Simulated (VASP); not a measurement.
Consider the following.

```
CELL_PARAMETERS angstrom
      3.83178     0.00000     0.00000
     -1.91589     3.31842     0.00000
      0.00000     0.00000     6.32398
ATOMIC_POSITIONS crystal
  Si 0.33333 0.66667 0.00045
  Si 0.66667 0.33333 0.50045
  Ge 0.33333 0.66667 0.37455
  Ge 0.66667 0.33333 0.87455
```

These are PBEsol GGA, VASP's PBE PAW potentials (set 64) (plane waves; VASP 6.6.1) values and carry that method's errors. Run with 500 eV cut-off, 7×7×4 Γ-centred mesh, Gaussian smearing of 0.050 eV, potentials Si Ge_d.

Energy and stress use the plane-wave basis of the starting cell.

The ions, cell shape and volume at an external pressure of 10.0 GPa are relaxed. Predict the relaxed structure.

```
CELL_PARAMETERS angstrom
      3.77494     0.00000     0.00000
     -1.88747     3.26919     0.00000
      0.00000     0.00000     6.23423
ATOMIC_POSITIONS crystal
  Si 0.33333 0.66667 0.00059
  Si 0.66667 0.33333 0.50059
  Ge 0.33333 0.66667 0.37441
  Ge 0.66667 0.33333 0.87441
```
Space group P6_3mc (186), at a tolerance of 0.03 Å.

How do energy and volume change from the first to the last step?

The energy (σ→0) changes by +39.7 meV/atom and the volume by -4.3 %, in 6 ionic steps.

| step | E(σ→0) (eV) | max force (eV/Å) | pressure (GPa) | volume (Å³) |
|---|---|---|---|---|
| 1 | -21.1818 | 0.010 | 4.92 | 80.41 |
| 2 | -20.7182 | 0.048 | 16.62 | 73.22 |
| 3 | -21.0220 | 0.026 | 9.97 | 76.92 |
| 4 | -21.0177 | 0.026 | 10.12 | 76.85 |
| 5 | -21.0268 | 0.001 | 9.81 | 77.00 |
| 6 | -21.0230 | 0.013 | 10.01 | 76.94 |

The structure was generated: SiGe was put into the wurtzite type (P6_3mc), which need not be its known phase. This run relaxes it under an external pressure of 10 GPa. Symmetry was kept, so distortions that lower it aren't found.
